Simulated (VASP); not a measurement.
Take HgSe (zinc blende), without spin-orbit terms, in VASP with PAW potentials, and its band gap.

Task: One run gives 0 (metallic) eV. Which level is it?
(A) B3LYP (PBE cell)
(B) PBE0 (PBE cell)
(C) rev-vdW-DF2 (own cell)

Result: C, rev-vdW-DF2 (own cell). The others give 0.29 (B3LYP (PBE cell)), 0.36 (PBE0 (PBE cell)).

The compound is HgSe in the zinc blende structure. The rev-vdW-DF2 run uses that functional's own cell, and the two hybrids use the PBE cell.
